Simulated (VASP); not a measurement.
# SiCH₅F: training a force field on the fly

SiCH₅F, molecule in box, 8 atoms in the cell. PBE, machine-learned force field trained on the fly; PAW potentials C, Si, F, H (PBE set).

## Input

INCAR.step1:
```
  PREC = Normal
  ENCUT = 400
  EDIFF = 1E-5
  LREAL = F
  ALGO = Fast
  NELMIN = 4
  NELM = 100
  ISYM = 0
  ISMEAR = 0
  SIGMA = 0.05
  LWAVE = F
  LCHARG = F
  IBRION = 0
  ISIF = 2
  TEBEG = 300
  POTIM = 0.7
  RANDOM_SEED = 528423 0 0
  MDALGO = 1
  ANDERSEN_PROB = 0.1
  NSW = 160
  ML_LMLFF = T
  ML_MODE = train
  ML_CTIFOR = 1E-6
  ML_WTSIF = 1E-10
  ML_NMDINT = 1
  ML_ICRITERIA = 0
```

INCAR.step2:
```
  PREC = Normal
  ENCUT = 400
  EDIFF = 1E-5
  LREAL = F
  ALGO = Fast
  NELMIN = 4
  NELM = 100
  ISYM = 0
  ISMEAR = 0
  SIGMA = 0.05
  LWAVE = F
  LCHARG = F
  IBRION = 0
  ISIF = 2
  TEBEG = 180
  POTIM = 0.7
  RANDOM_SEED = 101451 0 0
  MDALGO = 3
  LANGEVIN_GAMMA = 10 10 10 10
  NSW = 2000
  TEEND = 375
  ML_LMLFF = T
  ML_MODE = train
  ML_CTIFOR = 0.02
  ML_WTSIF = 1E-10
  ML_NMDINT = 2
```

INCAR.step3:
```
  PREC = Normal
  ENCUT = 400
  EDIFF = 1E-5
  LREAL = F
  ALGO = Fast
  NELMIN = 4
  NELM = 100
  ISYM = 0
  ISMEAR = 0
  SIGMA = 0.05
  LWAVE = F
  LCHARG = F
  ML_LMLFF = T
  ML_MODE = refit
  ML_WTSIF = 1E-10
```

INCAR.step4:
```
  PREC = Normal
  ENCUT = 400
  ISYM = 0
  ISMEAR = 0
  SIGMA = 0.05
  LWAVE = F
  LCHARG = F
  ML_LMLFF = T
  ML_MODE = run
  NWRITE = 2
  IBRION = -1
  NSW = 0
```

INCAR.step5:
```
  PREC = Normal
  ENCUT = 400
  EDIFF = 1E-5
  LREAL = F
  ALGO = Fast
  NELMIN = 4
  NELM = 100
  ISYM = 0
  ISMEAR = 0
  SIGMA = 0.05
  LWAVE = F
  LCHARG = F
```

INCAR.step6:
```
  PREC = Normal
  ENCUT = 400
  ISYM = 0
  ISMEAR = 0
  SIGMA = 0.05
  LWAVE = F
  LCHARG = F
  ML_LMLFF = T
  ML_MODE = run
  NWRITE = 0
  IBRION = 2
  NSW = 300
  EDIFFG = -2E-4
  ISIF = 2
```

KPOINTS:
```
k-points
0
Gamma
  1 1 1
```

POSCAR.step1:
```
SiH5CF
1.0
    9.5000000000      0.0000000000      0.0000000000
    0.0000000000     10.0000000000      0.0000000000
    0.0000000000      0.0000000000      9.5000000000
C Si F H
1 1 1 5
Direct
    0.4240736800      0.5850750000      0.4359158000
    0.5261578900      0.4508450000      0.5235157900
    0.6838526400      0.4500850000      0.4630947300
    0.4197579000      0.5692950000      0.3222210500
    0.3161473600      0.5863650000      0.4759684300
    0.4708315900      0.6830750000      0.4557684200
    0.5356631600      0.4729650000      0.6777789500
    0.4648842100      0.3169250000      0.4951789500
```

Commands (each step's output is kept before the next begins):
```
cat potpaw_PBE.64/C/POTCAR potpaw_PBE.64/Si/POTCAR potpaw_PBE.64/F/POTCAR potpaw_PBE.64/H/POTCAR > POTCAR
cp INCAR.step1 INCAR
cp POSCAR.step1 POSCAR
mpirun -np 4 vasp_gam > vasp.out
cp ML_ABN ../ML_AB
cp CONTCAR POSCAR
cp ../ML_AB ML_AB
cp INCAR.step2 INCAR
mpirun -np 4 vasp_gam > vasp.out
cp ML_ABN ../ML_AB
cp CONTCAR POSCAR
cp ../ML_AB ML_AB
cp INCAR.step3 INCAR
mpirun -np 4 vasp_gam > vasp.out
cp ML_FFN ../ML_FF
cp ../ML_FF ML_FF
rm ML_AB
cp INCAR.step4 INCAR
mpirun -np 4 vasp_gam > vasp.out
cp INCAR.step5 INCAR
mpirun -np 4 vasp_gam > vasp.out
cp INCAR.step6 INCAR
cp POSCAR.step1 POSCAR
mpirun -np 4 vasp_gam > vasp.out
cp CONTCAR ../POSCAR.min
cp CONTCAR POSCAR
cp INCAR.step5 INCAR
mpirun -np 4 vasp_gam > vasp.out
cp INCAR.step4 INCAR
mpirun -np 4 vasp_gam > vasp.out
```

## Result

- Force error of the fit (eV/Å): 0.005
- Energy error of the fit (eV/atom): 0.0001
- DFT steps: 310

The training runs are MD at 180 to 375 K, 1.5 ps in all.

Between the last frame of the training run and the structure relaxed on the force field, the force field gives 0.157 eV and DFT 0.159 eV.

ML_LOGFILE.step1:
```
# STATUS This line describes the overall status of each step.
# STATUS
# STATUS nstep ..... MD time step or input structure counter
# STATUS state ..... One-word description of step action
# STATUS             - "accurate"  (1) : Errors are low, force field is used
# STATUS             - "threshold" (2) : Errors exceeded threshold, structure is sampled from ab initio
# STATUS             - "learning"  (3) : Stored configurations are used for training force field
# STATUS             - "critical"  (4) : Errors are high, ab initio sampling and learning is enforced
# STATUS             - "predict"   (5) : Force field is used in prediction mode only, no error checking
# STATUS             - "predfast"  (6) : Prediction mode only, no error checking, no error estimates
# STATUS             - "interval"  (7) : Errors exceeded threshold, but too close to last sampling (ML_NMDINT)
# STATUS is ........ Integer representation of above one-word description (integer in parenthesis)
# STATUS doabin .... Perform ab initio calculation (T/F)
# STATUS iff ....... Force field available (T/F, False after startup hints to possible convergence problems)
[... 34 lines left out ...]
BEEF                  157   4.61854330E-06   5.63496483E-03   2.54019725E-03   1.00000000E-06   4.37890695E-02   2.67771557E-02
BEEF                  158   5.11219123E-06   6.14343784E-03   2.75726160E-03   1.00000000E-06   4.38329693E-02   2.70090822E-02
BEEF                  159   5.61590115E-06   6.76973982E-03   3.09873179E-03   1.00000000E-06   4.39141213E-02   2.72434278E-02
BEEF                  160   5.92644169E-06   7.23263548E-03   3.34766044E-03   1.00000000E-06   4.51296340E-02   2.78892102E-02
ERR                   157   9.10480887E-05   9.67373669E-03   1.92330901E+00
ERR                   158   9.25017384E-05   9.64975972E-03   1.91292486E+00
ERR                   159   9.17668684E-05   9.63198097E-03   1.91225412E+00
ERR                   160   9.16418739E-05   9.65068406E-03   1.91137597E+00
```

ML_LOGFILE.step2:
```
# STATUS This line describes the overall status of each step.
# STATUS
# STATUS nstep ..... MD time step or input structure counter
# STATUS state ..... One-word description of step action
# STATUS             - "accurate"  (1) : Errors are low, force field is used
# STATUS             - "threshold" (2) : Errors exceeded threshold, structure is sampled from ab initio
# STATUS             - "learning"  (3) : Stored configurations are used for training force field
# STATUS             - "critical"  (4) : Errors are high, ab initio sampling and learning is enforced
# STATUS             - "predict"   (5) : Force field is used in prediction mode only, no error checking
# STATUS             - "predfast"  (6) : Prediction mode only, no error checking, no error estimates
# STATUS             - "interval"  (7) : Errors exceeded threshold, but too close to last sampling (ML_NMDINT)
# STATUS is ........ Integer representation of above one-word description (integer in parenthesis)
# STATUS doabin .... Perform ab initio calculation (T/F)
# STATUS iff ....... Force field available (T/F, False after startup hints to possible convergence problems)
[... 34 lines left out ...]
BEEF                 1997   6.40719009E-06   5.01850754E-03   2.34417100E-03   5.86056029E-03   2.70206353E-02   1.74390385E-02
BEEF                 1998   6.66104081E-06   4.84924098E-03   2.35587939E-03   5.86056029E-03   2.72158152E-02   1.76353883E-02
BEEF                 1999   7.00293182E-06   5.14250617E-03   2.43897745E-03   5.86056029E-03   2.75042746E-02   1.79374888E-02
BEEF                 2000   7.35217620E-06   5.55371084E-03   2.57643845E-03   5.86056029E-03   2.78520315E-02   1.83433173E-02
ERR                  1932   1.02960202E-04   1.05661411E-02   1.94992951E+00
ERR                  1955   1.00295465E-04   1.04966389E-02   1.95019443E+00
ERR                  1978   9.93668802E-05   1.03857541E-02   1.93562634E+00
ERR                  1988   1.00382952E-04   1.04478361E-02   1.93646401E+00
```

ML_LOGFILE.step3:
```
# STATUS This line describes the overall status of each step.
# STATUS
# STATUS nstep ..... MD time step or input structure counter
# STATUS state ..... One-word description of step action
# STATUS             - "accurate"  (1) : Errors are low, force field is used
# STATUS             - "threshold" (2) : Errors exceeded threshold, structure is sampled from ab initio
# STATUS             - "learning"  (3) : Stored configurations are used for training force field
# STATUS             - "critical"  (4) : Errors are high, ab initio sampling and learning is enforced
# STATUS             - "predict"   (5) : Force field is used in prediction mode only, no error checking
# STATUS             - "predfast"  (6) : Prediction mode only, no error checking, no error estimates
# STATUS             - "interval"  (7) : Errors exceeded threshold, but too close to last sampling (ML_NMDINT)
# STATUS is ........ Integer representation of above one-word description (integer in parenthesis)
# STATUS doabin .... Perform ab initio calculation (T/F)
# STATUS iff ....... Force field available (T/F, False after startup hints to possible convergence problems)
[... 20 lines left out ...]
# BEEF bee_ave_stress ... Bayesian error estimate of stresses (average) (kB)
# BEEF              nstep       bee_energy    bee_max_force    bee_ave_force        threshold   bee_max_stress   bee_ave_stress
# BEEF                  2                3                4                5                6                7                8
# SPRSC This line shows the results of sparsification regarding the number
# SPRSC of reference structures and local reference configurations.
# SPRSC
STATUS                  0  learning  3      T      F         0         0
STATUS                  1  accurate  1      F      T         1         1
SPRSC                   0       310       310 C         96        96 Si       124       124 F        103       103 H        478       478
ERR                     0   6.69260472E-05   4.95021412E-03   1.90451068E+00
```

Limits: the nuclei move classically.

VASP 6.6.1 took 557 s on 4 cores (Intel Xeon 6975P-C (Granite Rapids)), a shared host.
